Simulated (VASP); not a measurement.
# CeCdB2 (Cmcm) in VASP: single point with r2SCAN

Aim: the single point of CeCdB2 with r2SCAN.

Everything below comes from runs of VASP 6.6.1. Logs are shortened: lines on timing, memory, paths and dates and some standing lists are left out, and cuts for length are marked.

## 1. The crystal as given

It takes space group Cmcm (No. 63, orthorhombic). The conventional cell has a = 3.959 Å, b = 16.873 Å, c = 3.885 Å, α = 90.00°, β = 90.00°, γ = 90.00°. Around B (site symmetry m2m) lie 3 B at 2.27 to 2.37 Å. B (site symmetry m2m) has 4 Cd at 2.32 to 2.34 Å and 1 B at 2.37 Å as nearest neighbours. Ce (site symmetry m2m) has 10 B at 2.99 to 3.04 Å and 4 Cd at 3.16 to 3.21 Å as nearest neighbours. Cd (site symmetry m2m) is surrounded by 4 B at 2.32 to 2.34 Å.

The cell was built by a generator and needn't be a form met in nature.

## 2. Single point, r2SCAN

Contents of POSCAR:

```
CeCdB2
1.0
    3.9589066900      0.0000000000      0.0000000000
    1.9794538400     -8.4365794600      0.0000000000
    0.0000000000      0.0000000000     -3.8849073600
B Ce Cd
4 2 2
Direct
    0.4650000000      0.0700000000      0.7500000000
    0.5350000000      0.9300000000      0.2500000000
    0.3246000000      0.3508000000      0.7500000000
    0.6754000000      0.6492000000      0.2500000000
    0.1013000000      0.7974000000      0.7500000000
    0.8987000000      0.2026000000      0.2500000000
    0.7510000000      0.4980000000      0.7500000000
    0.2490000000      0.5020000000      0.2500000000
```

Contents of INCAR.step1:

```
ALGO = Normal
EDIFF = 1E-4
ENCUT = 520
GGA = PE
ISMEAR = -1
LASPH = True
LCHARG = False
LREAL = False
LWAVE = True
NBANDS = 40
NELM = 100
PREC = Accurate
SIGMA = 0.1
```

Contents of INCAR.step2:

```
ALGO = Normal
EDIFF = 1E-6
ENCUT = 520
ISIF = 2
ISMEAR = -1
ISTART = 1
LASPH = True
LCHARG = True
LELF = True
LMIXTAU = True
LREAL = False
LVHAR = True
LWAVE = False
METAGGA = R2SCAN
NBANDS = 40
NELM = 100
PREC = Accurate
SIGMA = 0.1
```

Contents of KPOINTS:

```
k-points
0
Gamma
  5 5 5
```

Potentials or basis: VASP PAW PBE potentials, release 64 (B, Ce, Cd).

Launch:

```
> cat potpaw_PBE.64/B/POTCAR potpaw_PBE.64/Ce/POTCAR potpaw_PBE.64/Cd/POTCAR > POTCAR
> cp INCAR.step1 INCAR
> mpirun -np 1 vasp_std > vasp.out
> cp INCAR.step2 INCAR
> mpirun -np 1 vasp_std > vasp.out
```

OUTCAR:

```text
EDIFF = 1E-6
   ENCUT = 520
   ISIF = 2
   ISMEAR = -1
   ISTART = 1
   LASPH = True
   LREAL = False
   METAGGA = R2SCAN
   NELM = 100
   PREC = Accurate

 ion  position               nearest neighbor table
   1  0.465  0.070  0.750-
   2  0.535  0.930  0.250-
   3  0.325  0.351  0.750-   8 2.32   8 2.32   7 2.34   7 2.34
   4  0.675  0.649  0.250-   7 2.32   7 2.32   8 2.34   8 2.34
   5  0.101  0.797  0.750-   8 3.16   8 3.16   7 3.21   7 3.21
   6  0.899  0.203  0.250-   7 3.16   7 3.16   8 3.21   8 3.21
   7  0.751  0.498  0.750-   4 2.32   4 2.32   3 2.34   3 2.34   8 2.77   8 2.77   8 2.77   8 2.77
                             6 3.16   6 3.16   5 3.21   5 3.21
   8  0.249  0.502  0.250-   3 2.32   3 2.32   4 2.34   4 2.34   7 2.77   7 2.77   7 2.77   7 2.77
                             5 3.16   5 3.16   6 3.21   6 3.21

  LATTYP: Found a base centered orthorhombic cell.
 ALAT       =     3.9589066900
 B/A-ratio  =     4.2620754267
 C/A-ratio  =     0.9813081399

  Lattice vectors:

 A1 = (   1.9794528500,   8.4365794600,   0.0000000000)
 A2 = (   1.9794538400,  -8.4365794600,   0.0000000000)
 A3 = (   0.0000000000,   0.0000000000,  -3.8849073600)

Analysis of symmetry for initial positions (statically):
=====================================================================
 Subroutine PRICEL returns:
 Original cell was already a primitive cell.

 Routine SETGRP: Setting up the symmetry group for a
 base centered orthorhombic supercell.

 Subroutine GETGRP returns: Found  8 space group operations
 (whereof  4 operations were pure point group operations)
 out of a pool of  8 trial point group operations.

The static configuration has the point symmetry C_2h.
 The point group associated with its full space group is D_2h.

Analysis of symmetry for dynamics (positions and initial velocities):
=====================================================================
 Subroutine PRICEL returns:
 Original cell was already a primitive cell.

 Routine SETGRP: Setting up the symmetry group for a
 base centered orthorhombic supercell.

 Subroutine GETGRP returns: Found  8 space group operations
 (whereof  4 operations were pure point group operations)
 out of a pool of  8 trial point group operations.

The dynamic configuration has the point symmetry C_2h.
 The point group associated with its full space group is D_2h.
[... 114 lines left out ...]
   NSW    =      0    number of steps for IOM
   IBRION =     -1    ionic relax: 0-MD 1-quasi-New 2-CG
   NFREE  =      0    steps in history (QN), initial steepest desc. (CG)
   ISIF   =      2    stress and relaxation
   ISYM   =      2    0-nonsym 1-usesym 2-fastsym
   POTIM  = 0.5000    time-step for ionic-motion
   TEBEG  =    0.0;   TEEND  =   0.0 temperature during run
   PSTRESS=    0.0 pullay stress
   NELECT =      60.0000    total number of electrons
   NUPDOWN=      -1.0000    fix difference up-down
   EMIN   =  10.00;   EMAX   =-10.00  energy-range for DOS
   EFERMI =   0.00;   METHOD = LEGACY
   ISMEAR =    -1;   SIGMA  =   0.10  broadening in eV -4-tet -1-fermi 0-gaus
   EFERMI_NEDOS =   21; number of points for ismear=-14 and -15
   IALGO  =     38    algorithm
   IMIX   =      4    mixing-type and parameters
     AMIX     =   0.40;   BMIX     =  1.00
     AMIX_MAG =   1.60;   BMIX_MAG =  1.00
  volume/ion in A,a.u.               =      16.22       109.45
  Fermi-wavevector in a.u.,A,eV,Ry     =   1.265954  2.392306 21.805222  1.602639
  Thomas-Fermi vector in A             =   2.399180
   LORBIT       =      0    0 simple, 1 ext, 2 COOP (PROOUT), +10 PAW based schemes
   METAGGA = R2SCAN    functional components
   LHFCALC =     F    Hartree Fock is set to
   AEXX    =    0.0000 exact exchange contribution
   IVDW    =     0    specifies the selected vdW correction
   LEPSILON=     F    determine dielectric tensor
   LRPA    =     F    only Hartree local field effects (RPA)
 non-spin polarized calculation
  energy-cutoff  :      520.00
  volume of cell :      129.75
 maximum number of plane-waves:      3526
 NGX is ok and might be reduce to    30
   NGX = 15   NGY = 33   NGZ = 15

 number of electron      59.9999999 magnetization

 Free energy of the ion-electron system (eV)
  ---------------------------------------------------
  ext. energy  EPLUGINS =         0.00000000
  ---------------------------------------------------
  free energy    TOTEN  =      -128.44391286 eV

  energy without entropy =     -128.14295441  energy(sigma->0) =     -128.29343364

 E-fermi :   6.1494     XC(G=0): -12.0158

 val. band max:        6.1384865566   @ k =   0.0000   0.4000   0.2000
 cond. band min:       6.1519111957   @ k =   0.0000   0.4000   0.0000
 fundamental gap:      0.0134246391
 Fermi energy:         6.1494059593

 k-point     1 :       0.0000    0.0000    0.0000
  band No.  band energies     occupation
      1     -29.7531      2.00000
      2     -29.7230      2.00000
      3     -12.4091      2.00000
      4     -12.0209      2.00000
      5     -11.9032      2.00000
      6     -11.8391      2.00000
[... 1021 lines left out ...]
     39       6.6675      0.01118
     40       6.6862      0.00928

 [... further k-points ...]

------------------------ aborting loop because EDIFF is reached ----------------------------------------

  FORCE on cell =-STRESS in cart. coord.  units (eV):
  Direction    XX          YY          ZZ          XY          YZ          ZX
  --------------------------------------------------------------------------------------
  -------------------------------------------------------------------------------------
  Total        2.5377745     -7.6711303     -1.4799869      0.0000005      0.0000000      0.0000000
  in kB       31.3358349    -94.7212904    -18.2745255      0.0000056      0.0000000      0.0000000
  external PRESSURE =     -27.2199937 kB  Pullay stress =       0.0000000 kB

 VOLUME and BASIS-vectors are now :
 -----------------------------------------------------------------------------
  energy-cutoff  :      520.00
  volume of cell :      129.75
      direct lattice vectors                 reciprocal lattice vectors
     3.958906690  0.000000000  0.000000000     0.252594991  0.059265740  0.000000000
     1.979453840 -8.436579460  0.000000000     0.000000000 -0.118531450  0.000000000
     0.000000000  0.000000000 -3.884907360     0.000000000  0.000000000 -0.257406395

 POSITION                                       TOTAL-FORCE (eV/Angst)
 -----------------------------------------------------------------------------------
      1.97945     -0.59056     -2.91368        -0.000000      0.437686      0.000000
      3.95891     -7.84602     -0.97123         0.000000     -0.437686      0.000000
      1.97945     -2.95955     -2.91368        -0.000000      3.288069      0.000000
      3.95891     -5.47703     -0.97123         0.000000     -3.288069      0.000000
      1.97945     -6.72733     -2.91368         0.000000     -2.119775      0.000000
      3.95891     -1.70925     -0.97123        -0.000000      2.119775      0.000000
      3.95891     -4.20142     -2.91368         0.000000     -0.093355      0.000000
      1.97945     -4.23516     -0.97123        -0.000000      0.093355     -0.000000
 -----------------------------------------------------------------------------------
    total drift:                                0.000000     -0.000000     -0.000000

  FREE ENERGIE OF THE ION-ELECTRON SYSTEM (eV)
  ---------------------------------------------------
  free  energy   TOTEN  =      -128.4439128634 eV

  energy  without entropy=     -128.1429544114  energy(sigma->0) =     -128.29343364
```

OSZICAR.step1:

```text
N       E                     dE             d eps       ncg     rms          rms(c)
DAV:   1     0.578187789219E+03    0.57819E+03   -0.25610E+04  2160   0.177E+03
DAV:   2     0.769581131549E+02   -0.50123E+03   -0.44074E+03  2400   0.361E+02
DAV:   3    -0.331938365571E+02   -0.11015E+03   -0.10642E+03  2864   0.162E+02
DAV:   4    -0.407525576684E+02   -0.75587E+01   -0.73172E+01  3400   0.433E+01
[... 10 lines left out ...]
DAV:  15    -0.370251213497E+02   -0.99038E-03   -0.10731E-02  3400   0.413E-01    0.821E-01
DAV:  16    -0.370289802918E+02   -0.38589E-02   -0.74593E-03  3712   0.303E-01    0.963E-01
DAV:  17    -0.370220961326E+02    0.68842E-02   -0.28677E-02  3224   0.696E-01    0.172E-01
DAV:  18    -0.370220372868E+02    0.58846E-04   -0.10005E-03  2624   0.162E-01    0.109E-01
DAV:  19    -0.370220116574E+02    0.25629E-04   -0.36130E-04  2152   0.908E-02
   1 F= -.37022012E+02 E0= -.36847201E+02  d E =-.349622E+00
```

It took 12 min on 1 thread of Intel Xeon Platinum 8488C (Sapphire Rapids), shared host; peak memory 0.35 GiB.

Results:

```yaml
Free_energy: -128.4439 eV
Pressure: -2.7 GPa
Largest_force: 3.288 eV/Å
Band_gap_on_the_k_mesh: none (metal or under the smearing width)
```

Forces on the atoms (eV/Å):
```
B    0.000  0.438  0.000
B    0.000 -0.438  0.000
B    0.000  3.288  0.000
B    0.000 -3.288  0.000
Ce   0.000 -2.120  0.000
Ce   0.000  2.120  0.000
Cd   0.000 -0.093  0.000
Cd   0.000  0.093  0.000
```

Levels at points of the mesh, in eV from the Fermi level:
| k point | band 27 | band 28 | band 29 | band 30 | band 31 | band 32 | band 33 | band 34 |
| --- | --- | --- | --- | --- | --- | --- | --- | --- |
| (0.00, 0.00, 0.00) | -1.04 | -0.47 | -0.26 | 0.12 | 0.17 | 0.23 | 0.26 | 0.29 |

Caveat: the PAW data sets were made with another functional, which shifts forces and pressure a little; without U or exact exchange the f levels are misplaced, which can close gaps and shift moments and volumes. Spin polarisation is off, so any magnetic state and its effect on volume and gap are missing.
